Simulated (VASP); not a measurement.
These are LDA (Ceperley-Alder, Perdew-Zunger), VASP's LDA PAW potentials (set 64) (plane waves; VASP 6.6.1) values and carry that method's errors.

A VASP calculation is set up with these files.

### INCAR
```
SYSTEM  =  IrO2
PREC  =  Accurate; ENCUT  =  520; LREAL  =  .False.
LASPH  =  .True.
EDIFF  =  1E-6; NELM  =  100; ALGO  =  Normal
LMAXMIX  =  6
ISMEAR  =  1; SIGMA  =  0.1
IBRION  =  2; NSW  =  60; ISIF  =  3
EDIFFG  =  -0.02
LWAVE  =  .False.; LCHARG  =  .False.
```

### POSCAR
```
IrO2
1
    4.4524610214    -0.0000000000     0.0000000000
   -0.0000000000     4.4524610214     0.0000000000
    0.0000000000     0.0000000000     3.1477611500
Ir O
2 4
Direct
  1.0000000000   1.0000000000   1.0000000000
  0.5000000000   0.5000000000   0.5000000000
  0.3089411369   0.3089411369   0.0000000000
  0.8089411369   0.1910588631   0.5000000000
  0.1910588631   0.8089411369   0.5000000000
  0.6910588631   0.6910588631   1.0000000000
```

**KPOINTS**
```
Automatic mesh
0
Gamma
6 6 9
0 0 0
```

POTCAR, in this order: Ir O (LDA.64 set). Program: vasp_std.

What will the output report for the number of irreducible k-points (NKPTS), number of bands (NBANDS), largest plane-wave count, number of space-group operations, FFT grid (NGX, NGY, NGZ)?

- number of irreducible k-points (NKPTS): 50
- number of bands (NBANDS): 25
- largest plane-wave count: 1704
- number of space-group operations: 16
- FFT grid (NGX, NGY, NGZ): 36 × 36 × 24

The compound is IrO2 in the rutile structure. It was relaxed first. The start is the result of an earlier pass.
